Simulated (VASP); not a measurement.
Level: PBE GGA, VASP's PBE PAW potentials (set 64) (plane waves; VASP).

VASP input:

File POSCAR:
```
Cu
1
    0.0000000000     1.8381350000     1.8061460000
    1.8182140000     0.0000000000     1.8061460000
    1.8182140000     1.8381350000     0.0000000000
Cu
1
Direct
  0.0000000000   0.0000000000   0.0000000000
```

File KPOINTS:
```
Automatic
0
G
 15 15 15
```

### INCAR
```
PREC = Accurate
EDIFF = 1E-6   # SCF stop (eV)
ENCUT = 400
ALGO = Normal   # blocked Davidson
IMIX = 1
LASPH = .True.
AMIX = 1.0
SIGMA = 0.1   # width (eV)
NELM = 100   # most electronic steps
LCHARG = .False.
ISMEAR = 1
ISIF = 2   # forces and stress, cell fixed
GGA = PE   # PBE
BMIX = 1.0
SYSTEM = Cu
LWAVE = .False.
LMAXMIX = 4
LREAL = .False.
```

POTCAR, in this order: Cu (PBE.64 set). Program: vasp_std.

What VASP printed:

### OSZICAR
```
       N       E                     dE             d eps       ncg     rms          rms(c)
DAV:   1     0.308386212563E+02    0.30839E+02   -0.48918E+03  9529   0.168E+03
DAV:   2    -0.427621662714E+01   -0.35115E+02   -0.33358E+02  9258   0.180E+02
DAV:   3    -0.462015405446E+01   -0.34394E+00   -0.34287E+00 10708   0.258E+01
DAV:   4    -0.462252252243E+01   -0.23685E-02   -0.23683E-02 10845   0.190E+00
DAV:   5    -0.462255052675E+01   -0.28004E-04   -0.28004E-04 10659   0.166E-01    0.764E+00
DAV:   6    -0.108114411439E+02   -0.61889E+01   -0.93632E+01  9630   0.239E+02    0.161E+01
DAV:   7    -0.424321656775E+02   -0.31621E+02   -0.48778E+02  9878   0.391E+02    0.470E+01
DAV:   8    -0.196578669408E+03   -0.15415E+03   -0.28450E+03  9227   0.183E+03    0.596E+01
DAV:   9    -0.207432243266E+03   -0.10854E+02   -0.29139E+03 10011   0.441E+02    0.904E+01
DAV:  10    -0.552466469547E+03   -0.34503E+03   -0.92623E+03  9216   0.265E+03    0.991E+01
DAV:  11    -0.253914151193E+03    0.29855E+03   -0.41759E+03 10119   0.403E+02    0.101E+02
DAV:  12    -0.584287070978E+03   -0.33037E+03   -0.10146E+04  9260   0.252E+03    0.100E+02
DAV:  13    -0.250827971991E+03    0.33346E+03   -0.41936E+03 10096   0.399E+02    0.997E+01
DAV:  14    -0.580981687562E+03   -0.33015E+03   -0.10049E+04  9231   0.254E+03    0.103E+02
DAV:  15    -0.254888434797E+03    0.32609E+03   -0.42580E+03 10010   0.402E+02    0.103E+02
DAV:  16    -0.583437513111E+03   -0.32855E+03   -0.10118E+04  9224   0.252E+03    0.102E+02
DAV:  17    -0.253751506565E+03    0.32969E+03   -0.42486E+03 10035   0.402E+02    0.102E+02
DAV:  18    -0.582117021897E+03   -0.32837E+03   -0.10089E+04  9222   0.252E+03    0.103E+02
DAV:  19    -0.254724976108E+03    0.32739E+03   -0.42673E+03  9955   0.402E+02    0.103E+02
DAV:  20    -0.583648228897E+03   -0.32892E+03   -0.10104E+04  9219   0.252E+03    0.101E+02
DAV:  21    -0.252617925183E+03    0.33103E+03   -0.42316E+03  9997   0.401E+02    0.101E+02
DAV:  22    -0.581352690184E+03   -0.32873E+03   -0.10079E+04  9221   0.252E+03    0.102E+02
DAV:  23    -0.253902305258E+03    0.32745E+03   -0.42535E+03  9991   0.402E+02    0.102E+02
DAV:  24    -0.582386571797E+03   -0.32848E+03   -0.10093E+04  9220   0.252E+03    0.101E+02
DAV:  25    -0.253225238023E+03    0.32916E+03   -0.42439E+03 10020   0.401E+02    0.101E+02
DAV:  26    -0.581873602451E+03   -0.32865E+03   -0.10093E+04  9219   0.252E+03    0.103E+02
DAV:  27    -0.254567510839E+03    0.32731E+03   -0.42683E+03  9947   0.402E+02    0.103E+02
DAV:  28    -0.581502920609E+03   -0.32694E+03   -0.10073E+04  9219   0.252E+03    0.100E+02
DAV:  29    -0.252446174466E+03    0.32906E+03   -0.42302E+03 10008   0.401E+02    0.100E+02
DAV:  30    -0.581555452459E+03   -0.32911E+03   -0.10075E+04  9217   0.252E+03    0.102E+02
DAV:  31    -0.254268551341E+03    0.32729E+03   -0.42612E+03  9930   0.402E+02    0.102E+02
DAV:  32    -0.582536450300E+03   -0.32827E+03   -0.10085E+04  9219   0.252E+03    0.102E+02
DAV:  33    -0.253729519575E+03    0.32881E+03   -0.42540E+03 10038   0.402E+02    0.102E+02
DAV:  34    -0.581957824005E+03   -0.32823E+03   -0.10074E+04  9217   0.252E+03    0.101E+02
DAV:  35    -0.253564817077E+03    0.32839E+03   -0.42513E+03  9979   0.402E+02    0.101E+02
DAV:  36    -0.582056368661E+03   -0.32849E+03   -0.10064E+04  9218   0.252E+03    0.102E+02
DAV:  37    -0.254234911782E+03    0.32782E+03   -0.42628E+03 10016   0.402E+02    0.102E+02
DAV:  38    -0.582476073894E+03   -0.32824E+03   -0.10079E+04  9219   0.252E+03    0.102E+02
DAV:  39    -0.253892166997E+03    0.32858E+03   -0.42591E+03  9957   0.402E+02    0.102E+02
DAV:  40    -0.155350133228E+05   -0.15281E+05   -0.15954E+05  9233   0.252E+03    0.103E+02
DAV:  41    -0.851343560298E+03    0.14684E+05   -0.10265E+04 10031   0.404E+02    0.102E+02
DAV:  42    -0.346038413843E+06   -0.34519E+06   -0.34646E+06  9252   0.252E+03    0.102E+02
DAV:  43    -0.162287154480E+04    0.34442E+06   -0.17982E+04  9966   0.404E+02    0.102E+02
DAV:  44    -0.605346668560E+06   -0.60372E+06   -0.60574E+06  9254   0.252E+03    0.103E+02
DAV:  45    -0.103769015849E+04    0.60431E+06   -0.12139E+04 10077   0.405E+02    0.103E+02
DAV:  46    -0.141629430988E+07   -0.14153E+07   -0.14164E+07  9328   0.252E+03    0.101E+02
DAV:  47    -0.222540041348E+06    0.11938E+07   -0.22273E+06 10015   0.409E+02    0.100E+02
DAV:  48    -0.132362762985E+08   -0.13014E+08   -0.13236E+08  9513   0.254E+03    0.101E+02
DAV:  49    -0.122198879272E+06    0.13114E+08   -0.12242E+06 10010   0.428E+02    0.993E+01
```

File stdout:
```
...
 WARNING: Sub-Space-Matrix is not hermitian in DAV            5
   1.87543947700762
 WARNING: Sub-Space-Matrix is not hermitian in DAV            6
   2.85324830668200
 WARNING: Sub-Space-Matrix is not hermitian in DAV            7
   24.7251864519735
 WARNING: Sub-Space-Matrix is not hermitian in DAV            8
  0.974390297815512
 WARNING: Sub-Space-Matrix is not hermitian in DAV            9
  -3.32934917458454
 WARNING: Sub-Space-Matrix is not hermitian in DAV           10
   3.34891630078601
 WARNING: Sub-Space-Matrix is not hermitian in DAV           11
  0.986163089096669
 WARNING: Sub-Space-Matrix is not hermitian in DAV           12
  -1.04355352327900
 WARNING: Sub-Space-Matrix is not hermitian in DAV           13
 -0.990558637660383
 WARNING: Sub-Space-Matrix is not hermitian in DAV           14
  0.305065591029767
 WARNING: Sub-Space-Matrix is not hermitian in DAV           15
  -1.39233765271407
 WARNING: Sub-Space-Matrix is not hermitian in DAV           16
 -0.557572715123714

 -----------------------------------------------------------------------------
|                                                                             |
|     EEEEEEE  RRRRRR   RRRRRR   OOOOOOO  RRRRRR      ###     ###     ###     |
|     E        R     R  R     R  O     O  R     R     ###     ###     ###     |
|     E        R     R  R     R  O     O  R     R     ###     ###     ###     |
|     EEEEE    RRRRRR   RRRRRR   O     O  RRRRRR       #       #       #      |
|     E        R   R    R   R    O     O  R   R                               |
|     E        R    R   R    R   O     O  R    R      ###     ###     ###     |
|     EEEEEEE  R     R  R     R  OOOOOOO  R     R     ###     ###     ###     |
|                                                                             |
|     EDDAV: Call to ZHEGV failed. Returncode = 9 2 16                        |
|                                                                             |
|       ---->  I REFUSE TO CONTINUE WITH THIS SICK JOB ... BYE!!! <----       |
|                                                                             |
 -----------------------------------------------------------------------------
```

VASP stops with an error: EDDAV: Call to ZHEGV failed. Returncode = 9 2 16 ----> I REFUSE TO CONTINUE WITH THIS SICK JOB ... BYE!!! <----

The crystal is fcc Cu with its cell slightly strained to face-centred orthorhombic. The cell was not relaxed at this level. The run is one of a series of settings (AMIX = 1.0, BMIX = 1.0, IMIX = 1 against the base run), some of them coarse on purpose.
